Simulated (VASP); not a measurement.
All values below come from PBE GGA, VASP's PBE PAW potentials (set 64) (plane waves; VASP 6.6.1).

Input for VASP

### POSCAR
```
Ni(211) slab
1
    6.0897982416     0.0000000000     0.0000000000
    0.0000000000     2.4861497873    -0.0000000000
   -0.0000000000    -0.0000000000    25.0303811722
Ni
14
Direct
  0.8367108759   0.2500000000   0.3164820546
  0.1650792186   0.7500000000   0.3426567175
  0.4975212851   0.2500000000   0.3694994530
  0.8312749939   0.7500000000   0.3987602556
  0.1685518939   0.2500000000   0.4281178207
  0.5008886672   0.7500000000   0.4568143699
  0.8334783773   0.2500000000   0.4855332566
  0.1665216227   0.7500000000   0.5144667434
  0.4991113328   0.2500000000   0.5431856301
  0.8314481061   0.7500000000   0.5718821793
  0.1687250061   0.2500000000   0.6012397444
  0.5024787149   0.7500000000   0.6305005470
  0.8349207814   0.2500000000   0.6573432825
  0.1632891241   0.7500000000   0.6835179454
```

**KPOINTS**
```
Automatic mesh
0
Gamma
5 11 1
0 0 0
```

INCAR:
```
NELM=100   ! most electronic steps
IDIPOL=3
DIPOL=0.5 0.5 0.5
EDIFFG=-0.03   ! ionic stop
ENCUT=400
NELMIN=4
ISMEAR=1
SYSTEM=Ni(211) slab
LORBIT=10
LMAXMIX=4   ! l cut-off of mixed one-centre charges
LWAVE=.TRUE.
LREAL=.FALSE.
ISPIN=2
ISIF=2
SIGMA=0.1
EDIFF=1E-5   ! SCF stop (eV)
LDIPOL=.TRUE.
LASPH=.TRUE.   ! aspherical one-centre terms
MAGMOM=0.8 0.8 0.8 0.8 0.8 0.8 0.8 0.8 0.8 0.8 0.8 0.8 0.8 0.8
NSW=120   ! most ionic steps
IBRION=2   ! conjugate gradients
GGA=PE
PREC=Normal
LCHARG=.FALSE.
ALGO=Normal   ! blocked Davidson
```

POTCAR, in this order: Ni (PBE.64 set). Program: vasp_std.

Output of the run:

### OSZICAR
```
...
DAV:   4    -0.723704862549E+02   -0.11038E-02   -0.76498E-03  7544   0.132E+00    0.648E-01
DAV:   5    -0.723694605550E+02    0.10257E-02   -0.30295E-03  7006   0.877E-01    0.179E-01
DAV:   6    -0.723694248582E+02    0.35697E-04   -0.51785E-04  7812   0.349E-01    0.872E-02
DAV:   7    -0.723694630499E+02   -0.38192E-04   -0.28380E-04  7384   0.262E-01    0.155E-01
DAV:   8    -0.723693839932E+02    0.79057E-04   -0.21777E-04  6876   0.276E-01    0.592E-02
DAV:   9    -0.723694115623E+02   -0.27569E-04   -0.14951E-04  6760   0.186E-01    0.114E-01
DAV:  10    -0.723693742211E+02    0.37341E-04   -0.12389E-04  6340   0.173E-01    0.324E-02
DAV:  11    -0.723693783740E+02   -0.41530E-05   -0.89037E-06  3752   0.447E-02
   2 F= -.72369378E+02 E0= -.72371177E+02  d E =-.364792E-02  mag=     9.5583
       N       E                     dE             d eps       ncg     rms          rms(c)
DAV:   1    -0.723665671431E+02    0.28071E-02   -0.53386E+00  6480   0.766E+00    0.709E-01
DAV:   2    -0.724412486148E+02   -0.74681E-01   -0.21373E-01  8052   0.653E+00    0.503E+00
DAV:   3    -0.723735415743E+02    0.67707E-01   -0.16934E-01  7232   0.641E+00    0.116E+00
DAV:   4    -0.723789910827E+02   -0.54495E-02   -0.45661E-02  7608   0.320E+00    0.153E+00
DAV:   5    -0.723733558611E+02    0.56352E-02   -0.17349E-02  6946   0.211E+00    0.426E-01
DAV:   6    -0.723730966826E+02    0.25918E-03   -0.31477E-03  7430   0.897E-01    0.232E-01
DAV:   7    -0.723732111684E+02   -0.11449E-03   -0.17159E-03  7404   0.638E-01    0.368E-01
DAV:   8    -0.723727851389E+02    0.42603E-03   -0.12562E-03  6948   0.650E-01    0.132E-01
DAV:   9    -0.723729013522E+02   -0.11621E-03   -0.76518E-04  8526   0.404E-01    0.249E-01
DAV:  10    -0.723727367261E+02    0.16463E-03   -0.64501E-04  7218   0.394E-01    0.825E-02
DAV:  11    -0.723727707649E+02   -0.34039E-04   -0.58181E-05  5734   0.109E-01    0.285E-02
DAV:  12    -0.723727980617E+02   -0.27297E-04   -0.23192E-05  3970   0.846E-02    0.455E-02
DAV:  13    -0.723728121401E+02   -0.14078E-04   -0.19173E-05  3988   0.785E-02    0.167E-02
DAV:  14    -0.723728480307E+02   -0.35891E-04   -0.76978E-06  4142   0.268E-02    0.121E-02
DAV:  15    -0.723728798767E+02   -0.31846E-04   -0.29397E-06  3868   0.121E-02    0.874E-03
DAV:  16    -0.723729218636E+02   -0.41987E-04   -0.15531E-06  3964   0.629E-03    0.872E-03
DAV:  17    -0.723730147910E+02   -0.92927E-04   -0.48706E-06  4342   0.123E-02    0.661E-03
DAV:  18    -0.723730737834E+02   -0.58992E-04   -0.29558E-06  4316   0.799E-03    0.718E-03
DAV:  19    -0.723731254654E+02   -0.51682E-04   -0.34373E-06  4280   0.118E-02    0.313E-03
DAV:  20    -0.723731380479E+02   -0.12582E-04   -0.10821E-06  4052   0.370E-03    0.310E-03
DAV:  21    -0.723731448839E+02   -0.68360E-05   -0.25847E-07  3764   0.331E-03
   3 F= -.72373145E+02 E0= -.72374904E+02  d E =-.741443E-02  mag=     9.5206
       N       E                     dE             d eps       ncg     rms          rms(c)
DAV:   1    -0.723744271498E+02   -0.12891E-02   -0.14874E+00  6510   0.395E+00    0.423E-01
DAV:   2    -0.724043112442E+02   -0.29884E-01   -0.77102E-02  7470   0.404E+00    0.325E+00
DAV:   3    -0.723761828867E+02    0.28128E-01   -0.68762E-02  7098   0.409E+00    0.758E-01
DAV:   4    -0.723771011189E+02   -0.91823E-03   -0.14001E-02  8366   0.175E+00    0.710E-01
DAV:   5    -0.723761577005E+02    0.94342E-03   -0.43823E-03  7006   0.104E+00    0.303E-01
DAV:   6    -0.723759462500E+02    0.21145E-03   -0.11285E-03  6972   0.563E-01    0.110E-01
DAV:   7    -0.723760652723E+02   -0.11902E-03   -0.55926E-04  7472   0.376E-01    0.233E-01
DAV:   8    -0.723759005142E+02    0.16476E-03   -0.45505E-04  6884   0.390E-01    0.104E-01
DAV:   9    -0.723759949405E+02   -0.94426E-04   -0.39530E-04  7396   0.308E-01    0.188E-01
DAV:  10    -0.723758937445E+02    0.10120E-03   -0.31895E-04  7018   0.284E-01    0.429E-02
DAV:  11    -0.723759085708E+02   -0.14826E-04   -0.32421E-05  4282   0.936E-02    0.464E-02
DAV:  12    -0.723759151146E+02   -0.65438E-05   -0.18209E-05  3888   0.709E-02
   4 F= -.72375915E+02 E0= -.72377671E+02  d E =-.277023E-02  mag=     9.5129
       N       E                     dE             d eps       ncg     rms          rms(c)
DAV:   1    -0.723740508229E+02    0.18577E-02   -0.31137E+00  6494   0.572E+00    0.616E-01
DAV:   2    -0.724364909959E+02   -0.62440E-01   -0.16232E-01  7482   0.593E+00    0.459E+00
DAV:   3    -0.723781310289E+02    0.58360E-01   -0.13937E-01  7156   0.598E+00    0.113E+00
DAV:   4    -0.723794800827E+02   -0.13491E-02   -0.29453E-02  8368   0.253E+00    0.990E-01
DAV:   5    -0.723777434842E+02    0.17366E-02   -0.90331E-03  6996   0.150E+00    0.458E-01
DAV:   6    -0.723772054962E+02    0.53799E-03   -0.25107E-03  6946   0.857E-01    0.160E-01
DAV:   7    -0.723774472324E+02   -0.24174E-03   -0.12117E-03  7528   0.552E-01    0.344E-01
DAV:   8    -0.723770762914E+02    0.37094E-03   -0.97019E-04  7010   0.567E-01    0.137E-01
DAV:   9    -0.723772657194E+02   -0.18943E-03   -0.69685E-04  7470   0.418E-01    0.252E-01
DAV:  10    -0.723770865655E+02    0.17915E-03   -0.57694E-04  7054   0.390E-01    0.643E-02
DAV:  11    -0.723771235158E+02   -0.36950E-04   -0.86798E-05  6438   0.142E-01    0.725E-02
DAV:  12    -0.723771436242E+02   -0.20108E-04   -0.39611E-05  4132   0.109E-01    0.207E-02
DAV:  13    -0.723771956965E+02   -0.52072E-04   -0.77198E-06  3934   0.291E-02    0.153E-02
DAV:  14    -0.723772538556E+02   -0.58159E-04   -0.61563E-06  3968   0.271E-02    0.117E-02
DAV:  15    -0.723773117549E+02   -0.57899E-04   -0.36829E-06  4026   0.126E-02    0.973E-03
DAV:  16    -0.723773769623E+02   -0.65207E-04   -0.22935E-06  4030   0.905E-03    0.845E-03
DAV:  17    -0.723775117816E+02   -0.13482E-03   -0.92823E-06  4450   0.954E-03    0.620E-03
DAV:  18    -0.723775666799E+02   -0.54898E-04   -0.33237E-06  4296   0.755E-03    0.478E-03
DAV:  19    -0.723775902143E+02   -0.23534E-04   -0.12546E-06  4082   0.530E-03    0.458E-03
DAV:  20    -0.723775995364E+02   -0.93221E-05   -0.63876E-07  3956   0.769E-03
   5 F= -.72377600E+02 E0= -.72379324E+02  d E =-.445465E-02  mag=     9.4711
       N       E                     dE             d eps       ncg     rms          rms(c)
DAV:   1    -0.723777690201E+02   -0.17881E-03   -0.22104E-01  6608   0.156E+00    0.143E-01
DAV:   2    -0.723807927339E+02   -0.30237E-02   -0.81208E-03  8304   0.134E+00    0.104E+00
DAV:   3    -0.723779721416E+02    0.28206E-02   -0.75029E-03  6992   0.131E+00    0.243E-01
DAV:   4    -0.723781786347E+02   -0.20649E-03   -0.17720E-03  7770   0.650E-01    0.269E-01
DAV:   5    -0.723780266077E+02    0.15203E-03   -0.59033E-04  6994   0.401E-01    0.955E-02
DAV:   6    -0.723780088713E+02    0.17736E-04   -0.11283E-04  6700   0.165E-01    0.440E-02
DAV:   7    -0.723780298924E+02   -0.21021E-04   -0.62580E-05  5608   0.123E-01    0.772E-02
DAV:   8    -0.723780148625E+02    0.15030E-04   -0.71554E-05  5604   0.149E-01    0.391E-02
DAV:   9    -0.723780256414E+02   -0.10779E-04   -0.51227E-05  4246   0.121E-01    0.692E-02
DAV:  10    -0.723780078621E+02    0.17779E-04   -0.40037E-05  3890   0.108E-01    0.182E-02
DAV:  11    -0.723780094966E+02   -0.16345E-05   -0.67605E-06  3698   0.384E-02
   6 F= -.72378009E+02 E0= -.72379700E+02  d E =-.409960E-03  mag=     9.4693
       N       E                     dE             d eps       ncg     rms          rms(c)
DAV:   1    -0.723779118358E+02    0.96026E-04   -0.18627E-01  6512   0.143E+00    0.134E-01
DAV:   2    -0.723806894748E+02   -0.27776E-02   -0.73019E-03  8312   0.128E+00    0.990E-01
DAV:   3    -0.723780808621E+02    0.26086E-02   -0.67576E-03  7002   0.125E+00    0.234E-01
DAV:   4    -0.723782424556E+02   -0.16159E-03   -0.15401E-03  7928   0.603E-01    0.240E-01
DAV:   5    -0.723781166438E+02    0.12581E-03   -0.47920E-04  7072   0.356E-01    0.871E-02
DAV:   6    -0.723780997505E+02    0.16893E-04   -0.93483E-05  6508   0.150E-01    0.402E-02
DAV:   7    -0.723781083759E+02   -0.86254E-05   -0.49831E-05  4738   0.111E-01
   7 F= -.72378108E+02 E0= -.72379788E+02  d E =-.508839E-03  mag=     9.4675
```

OUTCAR:
```
------------------------ aborting loop because EDIFF is reached ----------------------------------------
  FORCE on cell =-STRESS in cart. coord.  units (eV):
  Direction    XX          YY          ZZ          XY          YZ          ZX
  --------------------------------------------------------------------------------------
  Total       -3.3316180     -4.3120265     -0.9157746      0.0000000      0.0000000     -0.1256299
  in kB      -14.0853656    -18.2303224     -3.8716983      0.0000000      0.0000000     -0.5311364
  external PRESSURE =     -12.0624621 kB  Pullay stress =       0.0000000 kB
  volume of cell :      378.96
      direct lattice vectors                 reciprocal lattice vectors
     6.089798242  0.000000000  0.000000000     0.164209053  0.000000000  0.000000000
     0.000000000  2.486149787  0.000000000     0.000000000  0.402228379  0.000000000
     0.000000000  0.000000000 25.030381172     0.000000000  0.000000000  0.039951449
 POSITION                                       TOTAL-FORCE (eV/Angst)
 -----------------------------------------------------------------------------------
      5.11183      0.62154      7.96197         0.002069      0.000000     -0.000665
      1.01011      1.86461      8.59361         0.008532     -0.000000     -0.010523
      3.02564      0.62154      9.22846         0.005877     -0.000000      0.023569
      5.04923      1.86461     10.01635         0.002008      0.000000      0.008689
      1.02030      0.62154     10.71861        -0.000118      0.000000      0.018740
      3.04334      1.86461     11.42795        -0.011152      0.000000      0.006727
      5.07132      0.62154     12.16296         0.011971      0.000000      0.013929
      1.01848      1.86461     12.86742        -0.011971      0.000000     -0.013929
      3.04645      0.62154     13.60243         0.011152     -0.000000     -0.006727
      5.06950      1.86461     14.31177         0.000118      0.000000     -0.018740
      1.04057      0.62154     15.01404        -0.002008      0.000000     -0.008689
      3.06416      1.86461     15.80192        -0.005877      0.000000     -0.023569
      5.07969      0.62154     16.43677        -0.008532      0.000000      0.010523
      0.97797      1.86461     17.06841        -0.002069      0.000000      0.000665
 -----------------------------------------------------------------------------------
    total drift:                                0.000000      0.000000      0.000000
  FREE ENERGIE OF THE ION-ELECTRON SYSTEM (eV)
  ---------------------------------------------------
  free  energy   TOTEN  =       -72.3781083759 eV

  energy  without entropy=      -72.3831485158  energy(sigma->0) =      -72.37978842

 total charge

# of ion       s       p       d       tot
------------------------------------------
    1        0.493   0.322   8.335   9.150
    2        0.499   0.405   8.299   9.203
    3        0.490   0.425   8.302   9.217
    4        0.502   0.510   8.316   9.328
    5        0.495   0.495   8.318   9.308
    6        0.494   0.492   8.303   9.288
    7        0.500   0.499   8.312   9.311
    8        0.500   0.499   8.312   9.311
    9        0.494   0.492   8.303   9.288
   10        0.495   0.495   8.318   9.308
   11        0.502   0.510   8.316   9.328
   12        0.490   0.425   8.302   9.217
   13        0.499   0.405   8.299   9.203
   14        0.493   0.322   8.335   9.150
--------------------------------------------------
tot          6.945   6.299 116.369 129.613

 magnetization (x)

# of ion       s       p       d       tot
------------------------------------------
    1        0.001  -0.014   0.752   0.740
    2       -0.003  -0.022   0.753   0.727
    3       -0.006  -0.024   0.712   0.681
    4       -0.007  -0.025   0.695   0.662
    5       -0.006  -0.026   0.688   0.657
    6       -0.006  -0.026   0.727   0.696
    7       -0.006  -0.025   0.676   0.644
    8       -0.006  -0.025   0.676   0.644
    9       -0.006  -0.026   0.727   0.696
   10       -0.006  -0.026   0.688   0.657
   11       -0.007  -0.025   0.695   0.662
   12       -0.006  -0.024   0.712   0.681
   13       -0.003  -0.022   0.753   0.727
   14        0.001  -0.014   0.752   0.740
--------------------------------------------------
tot         -0.068  -0.324  10.006   9.615

 reached required accuracy - stopping structural energy minimisation
```
(Selected blocks of OUTCAR.)

**CONTCAR**
```
Ni(211) slab
   1.00000000000000
     6.0897982415999996    0.0000000000000000    0.0000000000000000
     0.0000000000000000    2.4861497873000000    0.0000000000000000
     0.0000000000000000    0.0000000000000000   25.0303811721999985
  Ni
    14
Direct
     0.8394082907303299    0.2500000000000000    0.3180921397676131
     0.1658692185387589    0.7500000000000000    0.3433271468661743
     0.4968379996111172    0.2500000000000000    0.3686904789647688
     0.8291295201092647    0.7500000000000000    0.4001675006728013
     0.1675424786126131    0.2500000000000000    0.4282240554142090
     0.4997446896043964    0.7500000000000000    0.4565633551903227
     0.8327567163068799    0.2500000000000000    0.4859277956345176
     0.1672432836931201    0.7500000000000000    0.5140722043654824
     0.5002553103956036    0.2500000000000000    0.5434366448096773
     0.8324575213873869    0.7500000000000000    0.5717759445857911
     0.1708704798907353    0.2500000000000000    0.5998324993271986
     0.5031620003888828    0.7500000000000000    0.6313095210352311
     0.8341307814612412    0.2500000000000000    0.6566728531338258
     0.1605917092696702    0.7500000000000000    0.6819078602323869
```

OUTCAR:
```
 val. band max:        0.9736849721   @ k =   0.4000   0.0909   0.0000

 cond. band min:       0.9745186385   @ k =   0.4000   0.3636   0.0000


 Fermi energy:         0.9740722711

 spin component 1

 k-point     1 :       0.0000    0.0000    0.0000
  band No.  band energies     occupation
      1      -7.7179      1.00000
      2      -6.7664      1.00000
      3      -5.4066      1.00000
      4      -4.4201      1.00000
      5      -4.2875      1.00000
      6      -4.1029      1.00000
      7      -3.8104      1.00000
      8      -3.6322      1.00000
      9      -3.5503      1.00000
     10      -3.3893      1.00000
     11      -3.2799      1.00000
     12      -3.1685      1.00000
     13      -3.0760      1.00000
     14      -2.9415      1.00000
     15      -2.9308      1.00000
     16      -2.7219      1.00000
     17      -2.3737      1.00000
     18      -1.9612      1.00000
     19      -1.9055      1.00000
     20      -1.8865      1.00000
     21      -1.8777      1.00000
     22      -1.8572      1.00000
     23      -1.8133      1.00000
     24      -1.7801      1.00000
     25      -1.6647      1.00000
     26      -1.5930      1.00000
     27      -1.5411      1.00000
     28      -1.5072      1.00000
     29      -1.4393      1.00000
     30      -1.4224      1.00000
     31      -1.4042      1.00000
     32      -1.3957      1.00000
     33      -1.3290      1.00000
     34      -1.3174      1.00000
     35      -1.3061      1.00000
     36      -1.2921      1.00000
     37      -1.2229      1.00000
     38      -1.2157      1.00000
     39      -1.2011      1.00000
     40      -1.1790      1.00000
     41      -1.1781      1.00000
     42      -1.0829      1.00000
     43      -1.0711      1.00000
     44      -1.0578      1.00000
     45      -0.9982      1.00000
     46      -0.9530      1.00000
     47      -0.8891      1.00000
     48      -0.7111      1.00000
     49      -0.6646      1.00000
...
```

The cell is a thin slab with vacuum, built from Ni (fcc): (211) face.
